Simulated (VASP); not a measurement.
# H10CO6 in VASP: further runs

Runs on H10CO6. Level: r2SCAN+D3(BJ). Tasks: single point, molecular dynamics.

Program: VASP 6.6.1. These are calculated values, not measurements. Logs are shortened: lines on timing, memory, paths and dates and some standing lists are left out, and cuts for length are marked.

**1. The cell of the first run**

The cell holds a disordered packing, 17 atoms: a = 5.481 Å, b = 5.481 Å, c = 5.481 Å, α = 90.00°, β = 90.00°, γ = 90.00°.

**2. Single point, r2SCAN+D3(BJ)**

Contents of POSCAR:

```
H10CO6
1.0
    5.4814800000      0.0000000000      0.0000000000
    0.0000000000      5.4814800000      0.0000000000
    0.0000000000      0.0000000000      5.4814800000
O H C
6 10 1
Direct
    0.8611725300      0.3082196779      0.5775629939
    1.0894502944      0.4491670133      0.9753570204
    0.8949590257      0.9228711954      0.2001101892
    0.3015426491      0.7272853317      0.6079744886
    0.3938352416      0.1883068077      0.3193480593
    0.4969278370      0.0474689317     -0.0427621737
    0.6904704569      0.3117953545      0.5445244715
    0.9073826777      0.1728730197      0.4863832396
    1.0498624459      0.3217379248      1.0865496180
    1.0133759496      0.3958967286      0.8301407649
    0.7453461474      0.9092982187      0.1046067850
    0.9445441742      0.7439779038      0.2291169538
    0.2910345381      0.7058495151      0.7857002124
    0.2015149193      0.6164575990      0.5017805410
    0.3943460525      0.0187175726      0.4046170012
    0.5188197348      0.3922480790      0.0591263673
    0.4868575640      0.2082831644      0.1031838117
```

Contents of INCAR.step1:

```
SYSTEM = H10CO6
ALGO = Normal
EDIFF = 1E-4
ENCUT = 520
GGA = PE
ISMEAR = -1
LASPH = .TRUE.
LCHARG = .FALSE.
LREAL = Auto
LWAVE = .TRUE.
NBANDS = 39
NELM = 80
PREC = Accurate
SIGMA = 0.02
```

Contents of INCAR.step2:

```
SYSTEM = H10CO6
ALGO = Normal
EDIFF = 1E-6
ENCUT = 520
ISIF = 2
ISMEAR = -1
ISTART = 1
IVDW = 12
LASPH = .TRUE.
LCHARG = .FALSE.
LMIXTAU = .TRUE.
LREAL = Auto
LWAVE = .FALSE.
METAGGA = R2SCAN
NBANDS = 39
NELM = 80
PREC = Accurate
SIGMA = 0.02
VDW_A1 = 0.49484001
VDW_A2 = 5.73083694
VDW_S6 = 1.0
VDW_S8 = 0.78981345
```

Contents of KPOINTS:

```
k-points
0
G
  1 1 1
  0 0 0
```

Potentials or basis: VASP PAW PBE potentials, release 64 (O, H, C).

The run is started by

```bash
$ cat potpaw_PBE.64/O/POTCAR potpaw_PBE.64/H/POTCAR potpaw_PBE.64/C/POTCAR > POTCAR
$ cp INCAR.step1 INCAR
$ mpirun -np 1 vasp_gam > vasp.out
$ cp INCAR.step2 INCAR
$ mpirun -np 1 vasp_gam > vasp.out
```

OUTCAR:

```text
SYSTEM = H10CO6
   EDIFF = 1E-6
   ENCUT = 520
   ISIF = 2
   ISMEAR = -1
   ISTART = 1
   IVDW = 12
   LASPH = .TRUE.
   LREAL = Auto
   METAGGA = R2SCAN
   NELM = 80
   PREC = Accurate
 IVDW          = 12

 ion  position               nearest neighbor table
   1  0.861  0.308  0.578-   8 0.93   7 0.95
   2  0.089  0.449  0.975-  10 0.94   9 0.95
   3  0.895  0.923  0.200-  11 0.98  12 1.03
   4  0.302  0.727  0.608-  13 0.98  14 1.00
   5  0.394  0.188  0.319-  15 1.04  17 1.29
   6  0.497  0.047  0.957-  17 1.19
   7  0.690  0.312  0.545-   1 0.95
   8  0.907  0.173  0.486-   1 0.93
   9  0.050  0.322  0.087-   2 0.95
  10  0.013  0.396  0.830-   2 0.94
  11  0.745  0.909  0.105-   3 0.98
  12  0.945  0.744  0.229-   3 1.03
  13  0.291  0.706  0.786-   4 0.98
  14  0.202  0.616  0.502-   4 1.00
  15  0.394  0.019  0.405-   5 1.04
  16  0.519  0.392  0.059-  17 1.05
  17  0.487  0.208  0.103-  16 1.05   6 1.19   5 1.29

  LATTYP: Found a simple cubic cell.
 ALAT       =     5.4814800000

  Lattice vectors:

 A1 = (   5.4814800000,   0.0000000000,   0.0000000000)
 A2 = (   0.0000000000,   5.4814800000,   0.0000000000)
 A3 = (   0.0000000000,   0.0000000000,   5.4814800000)

Analysis of symmetry for initial positions (statically):
=====================================================================
 Subroutine PRICEL returns:
 Original cell was already a primitive cell.

 Routine SETGRP: Setting up the symmetry group for a
 simple cubic supercell.

 Subroutine GETGRP returns: Found  1 space group operations
 (whereof  1 operations were pure point group operations)
 out of a pool of 48 trial point group operations.

The static configuration has the point symmetry C_1 .

Analysis of symmetry for dynamics (positions and initial velocities):
=====================================================================
 Subroutine PRICEL returns:
 Original cell was already a primitive cell.

 Routine SETGRP: Setting up the symmetry group for a
 simple cubic supercell.

 Subroutine GETGRP returns: Found  1 space group operations
 (whereof  1 operations were pure point group operations)
 out of a pool of 48 trial point group operations.

The dynamic configuration has the point symmetry C_1 .

 Subroutine INISYM returns: Found  1 space group operations
 (whereof  1 operations are pure point group operations),
 and found     1 'primitive' translations

----------------------------------------------------------------------------------------

                                     Primitive cell

  volume of cell :     164.7000

  direct lattice vectors                    reciprocal lattice vectors
     5.481480000  0.000000000  0.000000000     0.182432482  0.000000000  0.000000000
     0.000000000  5.481480000  0.000000000     0.000000000  0.182432482  0.000000000
     0.000000000  0.000000000  5.481480000     0.000000000  0.000000000  0.182432482

  length of vectors
     5.481480000  5.481480000  5.481480000     0.182432482  0.182432482  0.182432482

  position of ions in fractional coordinates (direct lattice)
     0.861172530  0.308219678  0.577562994
     0.089450294  0.449167013  0.975357020
     0.894959026  0.922871195  0.200110189
     0.301542649  0.727285332  0.607974489
     0.393835242  0.188306808  0.319348059
     0.496927837  0.047468932  0.957237826
[... 9 lines left out ...]
     0.518819735  0.392248079  0.059126367
     0.486857564  0.208283164  0.103183812

  ion indices of the primitive-cell ions
   primitive index   ion index
                 1           1
                 2           2
                 3           3
                 4           4
                 5           5
                 6           6
[... 9 lines left out ...]
                16          16
                17          17

----------------------------------------------------------------------------------------

 KPOINTS: k-points

Automatic generation of k-mesh.
 Grid dimensions read from file:
 generate k-points for:    1    1    1

 Generating k-lattice:

  Cartesian coordinates                     Fractional coordinates (reciprocal lattice)
     0.182432482  0.000000000  0.000000000     1.000000000  0.000000000  0.000000000
     0.000000000  0.182432482  0.000000000     0.000000000  1.000000000  0.000000000
     0.000000000  0.000000000  0.182432482     0.000000000  0.000000000  1.000000000

  Length of vectors
     0.182432482  0.182432482  0.182432482

  Shift w.r.t. Gamma in fractional coordinates (k-lattice)
     0.000000000  0.000000000  0.000000000

 Subroutine IBZKPT returns following result:
 ===========================================

 Found      1 irreducible k-points:

 Following reciprocal coordinates:
            Coordinates               Weight
  0.000000  0.000000  0.000000      1.000000
   k-points           NKPTS =      1   k-points in BZ     NKDIM =      1   number of bands    NBANDS=     39
   number of dos      NEDOS =    301   number of ions     NIONS =     17
   total plane-waves  NPLWV =  74088
   dimension x,y,z NGX =    42 NGY =   42 NGZ =   42
   dimension x,y,z NGXF=    84 NGYF=   84 NGZF=   84
   ions per type =               6  10   1
   NGX,Y,Z   is equivalent  to a cutoff of  12.74, 12.74, 12.74 a.u.
   NGXF,Y,Z  is equivalent  to a cutoff of  25.48, 25.48, 25.48 a.u.
 SYSTEM =  H10CO6
   PREC   = accura    normal or accurate (medium, high low for compatibility)
   ISTART =      1    job   : 0-new  1-cont  2-samecut
   ICHARG =      0    charge: 1-file 2-atom 10-const
   ISPIN  =      1    spin polarized calculation?
   LNONCOLLINEAR =      F non collinear calculations
   LSORBIT =      F    spin-orbit coupling
   LASPH  =      T    aspherical Exc in radial PAW
   ENCUT  =  520.0 eV  38.22 Ry    6.18 a.u.  10.19 10.19 10.19*2*pi/ulx,y,z
   NELM   =     80;   NELMIN=  2; NELMDL=  0     # of ELM steps
   EDIFF  = 0.1E-05   stopping-criterion for ELM
   LREAL  =      T    real-space projection
   EDIFFG = 0.1E-04   stopping-criterion for IOM
   NSW    =      0    number of steps for IOM
[... 5 lines left out ...]
   TEBEG  =    0.0;   TEEND  =   0.0 temperature during run
   PSTRESS=    0.0 pullay stress
   NELECT =      50.0000    total number of electrons
   NUPDOWN=      -1.0000    fix difference up-down
   EMIN   =  10.00;   EMAX   =-10.00  energy-range for DOS
   EFERMI =   0.00;   METHOD = LEGACY
   ISMEAR =    -1;   SIGMA  =   0.02  broadening in eV -4-tet -1-fermi 0-gaus
   EFERMI_NEDOS =   21; number of points for ismear=-14 and -15
   IALGO  =     38    algorithm
   IMIX   =      4    mixing-type and parameters
     AMIX     =   0.40;   BMIX     =  1.00
     AMIX_MAG =   1.60;   BMIX_MAG =  1.00
  volume/ion in A,a.u.               =       9.69        65.38
  Fermi-wavevector in a.u.,A,eV,Ry     =   1.100273  2.079214 16.471213  1.210600
  Thomas-Fermi vector in A             =   2.236681
   LORBIT       =      0    0 simple, 1 ext, 2 COOP (PROOUT), +10 PAW based schemes
   METAGGA = R2SCAN    functional components
   LHFCALC =     F    Hartree Fock is set to
   AEXX    =    0.0000 exact exchange contribution
   IVDW    =    12    specifies the selected vdW correction
   LEPSILON=     F    determine dielectric tensor
   LRPA    =     F    only Hartree local field effects (RPA)
 non-spin polarized calculation
  energy-cutoff  :      520.00
  volume of cell :      164.70
 maximum number of plane-waves:      2193
 NGX is ok and might be reduce to    42
   NGX = 21   NGY = 21   NGZ = 21

 number of electron      50.0000004 magnetization

 Free energy of the ion-electron system (eV)
  ---------------------------------------------------
  ext. energy  EPLUGINS =         0.00000000
  ---------------------------------------------------
  free energy    TOTEN  =       -95.14600724 eV

  energy without entropy =      -95.14600724  energy(sigma->0) =      -95.14600724

 E-fermi :  -3.1645     XC(G=0):  -7.7109

 val. band max:       -3.6939077288   @ k =   0.0000   0.0000   0.0000
 cond. band min:       2.1475043199   @ k =   0.0000   0.0000   0.0000
 fundamental gap:      5.8414120488
 Fermi energy:        -3.1645353458

 k-point     1 :       0.0000    0.0000    0.0000
  band No.  band energies     occupation
      1     -26.3121      2.00000
      2     -23.9008      2.00000
      3     -23.7216      2.00000
      4     -23.1381      2.00000
      5     -22.5045      2.00000
      6     -22.3631      2.00000
[... 29 lines left out ...]
     36       9.1434      0.00000
     37       9.6258      0.00000
 [bands above 37 left out]

------------------------ aborting loop because EDIFF is reached ----------------------------------------

 Edisp (eV)   -0.34649

 E8    (eV) :    -0.0526

  FORCE on cell =-STRESS in cart. coord.  units (eV):
  Direction    XX          YY          ZZ          XY          YZ          ZX
  --------------------------------------------------------------------------------------
  -------------------------------------------------------------------------------------
  Total       1.42998    -0.40554     2.58184    -1.45225     3.07253    -1.04569
  in kB      13.91059    -3.94505    25.11572   -14.12726    29.88914   -10.17230
  external pressure =       11.69 kB  Pullay stress =        0.00 kB

 VOLUME and BASIS-vectors are now :
 -----------------------------------------------------------------------------
  energy-cutoff  :      520.00
  volume of cell :      164.70
      direct lattice vectors                 reciprocal lattice vectors
     5.481480000  0.000000000  0.000000000     0.182432482  0.000000000  0.000000000
     0.000000000  5.481480000  0.000000000     0.000000000  0.182432482  0.000000000
     0.000000000  0.000000000  5.481480000     0.000000000  0.000000000  0.182432482

 POSITION                                       TOTAL-FORCE (eV/Angst)
 -----------------------------------------------------------------------------------
      4.72050      1.68950      3.16590        -0.147672      1.644730      0.639414
      0.49032      2.46210      5.34640         0.663510      1.038164      1.502209
      4.90570      5.05870      1.09690         0.712974     -2.385759      0.774023
      1.65290      3.98660      3.33260        -0.065388      0.047980     -1.566366
      2.15880      1.03220      1.75050        -0.071364     -1.120849      3.302212
      2.72390      0.26020      5.24708         0.911397     -2.113499     -1.610358
[... 9 lines left out ...]
      2.84390      2.15010      0.32410         0.741326      2.003454     -0.426763
      2.66870      1.14170      0.56560        -1.475114     -0.087337      0.103698
 -----------------------------------------------------------------------------------
    total drift:                                0.006502     -0.002185      0.002096

  FREE ENERGIE OF THE ION-ELECTRON SYSTEM (eV)
  ---------------------------------------------------
  free  energy   TOTEN  =       -95.4924994537 eV

  energy  without entropy=      -95.4924994537  energy(sigma->0) =      -95.49249945
```

It took 94 s on 1 thread of Intel Xeon 8259CL, shared host; peak memory 0.22 GiB.

What came out:

| Item | Value |
| --- | --- |
| Free energy | -95.4925 eV |
| Pressure | 1.2 GPa |
| Largest force | 3.488 eV/Å |
| Dispersion energy per atom | -0.020 eV |

Forces in eV/Å, atoms in the order of the input:
```
O   -0.148  1.645  0.639
O    0.664  1.038  1.502
O    0.713 -2.386  0.774
O   -0.065  0.048 -1.566
O   -0.071 -1.121  3.302
O    0.911 -2.113 -1.610
H   -0.875  0.451  0.220
H    1.022 -2.160 -1.213
H   -0.091 -0.743  0.734
H   -0.905 -0.352 -1.702
H    0.301 -0.141 -0.102
H   -0.575  2.502 -0.641
H   -0.550 -0.378 -0.998
H    0.811  0.689  2.055
H   -0.408  1.104 -1.071
H    0.741  2.003 -0.427
C   -1.475 -0.087  0.104
```

Stress tensor (GPa, compression positive):
```
 1.39 -1.41 -1.02
-1.41 -0.39  2.99
-1.02  2.99  2.51
```

Caveat: the k points lie up to 1.15 Å⁻¹ apart, too coarse for converged energies, forces and pressures; the atoms stand as in a frame of molecular dynamics; the PAW data sets were made with another functional, which shifts forces and pressure a little.

**3. Single point, r2SCAN+D3(BJ)**

Contents of POSCAR:

```
H10CO6
1.0
    5.4814800000      0.0000000000      0.0000000000
    0.0000000000      5.4814800000      0.0000000000
    0.0000000000      0.0000000000      5.4814800000
O H C
6 10 1
Direct
    0.8676488831      0.3047717040      0.5466954180
    1.0802374541      0.4313251166      0.9725840466
    0.9369914695      0.8967468640      0.2182987076
    0.3347088742      0.7105562731      0.5539015011
    0.3952947014      0.1530790954      0.2867838613
    0.6003305677      0.0873304290     -0.0411020381
    0.7826535899      0.2042331633      0.6553157177
    0.9492326890      0.1906419434      0.4523778250
    1.1084597590      0.2605135839      1.0336077118
    1.0032691901      0.3997825405      0.8123718412
    0.8522150952      0.9394360647      0.0679378562
    0.9529907981      0.7304596569      0.2446602013
    0.4395163350      0.7591745295      0.6880441049
    0.2902135919      0.5514751490      0.6082116509
    0.3211541409     -0.0196844648      0.2855615637
    0.6124258412      0.3981953779      0.1457453097
    0.5210271678      0.2247020878      0.1028554332
```

Edit INCAR.step1 of step 2 so:

```diff
@@ -11,3 +11,3 @@
 NBANDS = 39
-NELM = 80
+NELM = 60
 PREC = Accurate
```

Edit INCAR.step2 of step 2 so:

```diff
@@ -2,3 +2,3 @@
 ALGO = Normal
-EDIFF = 1E-6
+EDIFF = 1E-7
 ENCUT = 520
@@ -15,3 +15,3 @@
 NBANDS = 39
-NELM = 80
+NELM = 60
 PREC = Accurate
```

KPOINTS is that of step 2.

Potentials or basis: VASP PAW PBE potentials, release 64 (O, H, C).

The run is started by

```bash
$ cat potpaw_PBE.64/O/POTCAR potpaw_PBE.64/H/POTCAR potpaw_PBE.64/C/POTCAR > POTCAR
$ cp INCAR.step1 INCAR
$ mpirun -np 1 vasp_gam > vasp.out
$ cp INCAR.step2 INCAR
$ mpirun -np 1 vasp_gam > vasp.out
```

Wall time 2 min (1 thread of Intel Xeon 8259CL, shared host); peak memory 0.22 GiB.

Results (log left out):

```yaml
Free_energy: -95.4152 eV
Pressure: 3.5 GPa
Largest_force: 5.899 eV/Å
Dispersion_energy_per_atom: -0.020 eV
```

Forces in eV/Å, atoms in the order of the input:
```
O   -0.076  2.432  0.418
O    0.254 -1.765  0.390
O    0.503  2.807  0.065
O    0.498  0.568  0.228
O   -2.879 -1.049  2.023
O    1.193 -2.801 -5.053
H   -1.510 -0.942  1.255
H    1.305 -1.655 -1.750
H   -0.390  1.660 -0.358
H    0.187  0.293  0.110
H   -0.055 -0.791  0.408
H    0.127 -2.205 -0.175
H   -0.029  0.425 -0.223
H   -0.477 -0.780 -0.122
H    0.829  1.205 -0.231
H   -0.610  0.855 -0.521
C    1.131  1.742  3.535
```

Stress tensor (GPa, compression positive):
```
 3.11 -1.56 -3.63
-1.56  2.62  3.40
-3.63  3.40  4.84
```

Levels at points of the mesh, in eV from the Fermi level:
```csv
k point,band 21,band 22,band 23,band 24,band 25,band 26,band 27,band 28,band 29,band 30
"(0.00, 0.00, 0.00)",-1.08,-1.00,-0.68,-0.63,-0.51,5.37,5.85,8.96,9.18,9.53
```

Caveat: the k points lie up to 1.15 Å⁻¹ apart, too coarse for converged energies, forces and pressures; the atoms stand as in a frame of molecular dynamics; the PAW data sets were made with another functional, which shifts forces and pressure a little.

**4. Single point, r2SCAN+D3(BJ)**

Contents of POSCAR:

```
H10CO6
1.0
    5.4814800000      0.0000000000      0.0000000000
    0.0000000000      5.4814800000      0.0000000000
    0.0000000000      0.0000000000      5.4814800000
O H C
6 10 1
Direct
    0.8214934653      0.3180710319      0.4783744536
    1.0432036603      0.3936892956      0.9104110569
    0.9689353970      0.8835387523      0.2368520910
    0.3368980640      0.6596028810      0.5026014872
    0.3603588812      0.1361858476      0.2695257485
    0.6048001635      0.1048257040     -0.0625560980
    0.6881718076      0.2225858710      0.5130001386
    0.9366266045      0.2010770814      0.4456460664
    1.0270766289      0.2254318177      0.9560556638
    0.8984799726      0.4055656502      0.7965367018
    0.8363617125      0.7759035881      0.1926669440
    1.0900340784      0.7706312894      0.2995906215
    0.3137291388      0.8136488686      0.6004582704
    0.3354021177      0.5395805512      0.6385501726
    0.2585980429      0.0154520312      0.1786013996
    0.5812663733      0.4243926823      0.1566912586
    0.5316082518      0.2345351985      0.1025270547
```

Contents of INCAR.step1:

```
  PREC = Accurate
  ENCUT = 520
  ISMEAR = -1
  SIGMA = 0.02
  LREAL = Auto
  LASPH = T
  NELM = 60
  NBANDS = 39
  GGA = PE
  ALGO = Normal
  EDIFF = 1E-4
  LWAVE = T
  LCHARG = F
```

Contents of INCAR.step2:

```
  PREC = Accurate
  ENCUT = 520
  EDIFF = 1E-6
  ISMEAR = -1
  SIGMA = 0.02
  LREAL = Auto
  LASPH = T
  NELM = 60
  ALGO = Normal
  ISIF = 2
  LWAVE = F
  LCHARG = F
  METAGGA = R2SCAN
  LMIXTAU = T
  IVDW = 12
  VDW_S6 = 1.0
  VDW_S8 = 0.78981345
  VDW_A1 = 0.49484001
  VDW_A2 = 5.73083694
  NBANDS = 39
  ISTART = 1
```

Contents of KPOINTS:

```
regular mesh
0
Gamma
  1 1 1
```

The run is started by

```bash
$ cat potpaw_PBE.64/O/POTCAR potpaw_PBE.64/H/POTCAR potpaw_PBE.64/C/POTCAR > POTCAR
$ cp INCAR.step1 INCAR
$ mpirun -np 1 vasp_gam > vasp.out
$ cp INCAR.step2 INCAR
$ mpirun -np 1 vasp_gam > vasp.out
```

Wall time 92 s (1 thread of Intel Xeon 8259CL, shared host); peak memory 0.22 GiB.

Results (log left out):

| Property | Result |
| --- | --- |
| Free energy | -95.2138 eV |
| Pressure | -0.7 GPa |
| Largest force | 3.413 eV/Å |
| Dispersion energy per atom | -0.020 eV |

Forces on the atoms (eV/Å):
```
O   -0.159  3.404  0.186
O   -0.971  0.618 -0.846
O    0.016 -0.141 -0.164
O   -0.131  0.938  2.096
O    0.843  1.199 -1.355
O   -0.317  1.015  0.217
H   -2.559 -1.410  0.819
H    2.488 -1.943 -0.857
H    0.019 -0.367  0.397
H    1.600  0.071  0.480
H   -0.096  0.141 -0.233
H    0.087 -0.620  0.493
H    0.460 -1.215 -1.055
H   -0.379  0.310 -0.990
H    0.628  0.375  0.500
H   -0.071 -0.485 -0.452
C   -1.460 -1.889  0.762
```

Stress tensor (GPa, compression positive):
```
 1.49 -0.66  0.61
-0.66 -1.60 -1.03
 0.61 -1.03 -2.11
```

Levels at points of the mesh, in eV from the Fermi level:
| k point | band 22 | band 23 | band 24 | band 25 | band 26 | band 27 | band 28 | band 29 |
| --- | --- | --- | --- | --- | --- | --- | --- | --- |
| (0.00, 0.00, 0.00) | -1.58 | -1.31 | -1.08 | -0.47 | 4.67 | 4.90 | 7.82 | 8.84 |

Caveat: the k points lie up to 1.15 Å⁻¹ apart, too coarse for converged energies, forces and pressures; the atoms stand as in a frame of molecular dynamics; the PAW data sets were made with another functional, which shifts forces and pressure a little.

(Part 1 of 2 ends here.)
